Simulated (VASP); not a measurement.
Calculation: PBEsol GGA, VASP's PBE PAW potentials (set 64) (plane waves; VASP).

The input files of a VASP run:

POSCAR:
```
TiN
1
    0.0000000000     2.1031677039     2.1031677039
    2.1031677039     0.0000000000     2.1031677039
    2.1031677039     2.1031677039     0.0000000000
Ti N
1 1
Direct
  0.0000000000   0.0000000000   0.0000000000
  0.5000000000   0.5000000000   0.5000000000
```

**INCAR**
```
ALGO = Normal
EDIFF = 1E-7
ENCUT = 600
GGA = PS
ISIF = 2
ISMEAR = 1
LASPH = T
LCHARG = F
LMAXMIX = 4
LREAL = F
LWAVE = F
NELM = 100
PREC = Accurate
SIGMA = 0.1
SYSTEM = TiN
```

KPOINTS:
```
Automatic mesh
0
Gamma
14 14 14
0 0 0
```

POTCAR, in this order: Ti_sv N (PBE.64 set). Program: vasp_std.

### Question
What does the run give for the energy per atom (σ→0), band gap (on the k-mesh)?

### Answer

```json
{
  "energy per atom (σ→0)": "-10.390 eV/atom",
  "band gap (on the k-mesh)": "none (metal, semimetal or under 0.01 eV)"
}
```

File OSZICAR:
```
...
DAV:  10    -0.207826831878E+02    0.17446E-02   -0.98032E-02  2692   0.464E+00    0.825E-01
DAV:  11    -0.207792940960E+02    0.33891E-02   -0.14070E-02  2664   0.178E+00    0.131E-01
DAV:  12    -0.207792105865E+02    0.83509E-04   -0.10871E-03  3760   0.495E-01    0.380E-02
DAV:  13    -0.207792130511E+02   -0.24645E-05   -0.92555E-05  3116   0.142E-01    0.946E-03
DAV:  14    -0.207792131527E+02   -0.10166E-06   -0.41360E-06  2824   0.223E-02    0.185E-03
DAV:  15    -0.207792132843E+02   -0.13158E-06   -0.40538E-07  2736   0.905E-03    0.171E-03
DAV:  16    -0.207792131855E+02    0.98846E-07   -0.48057E-08  1356   0.245E-03
   1 F= -.20779213E+02 E0= -.20779094E+02  d E =-.356825E-03
```

The compound is TiN in the rock salt structure. It was relaxed first. The electron count is odd and the run is not spin-polarised, which forces a metal.
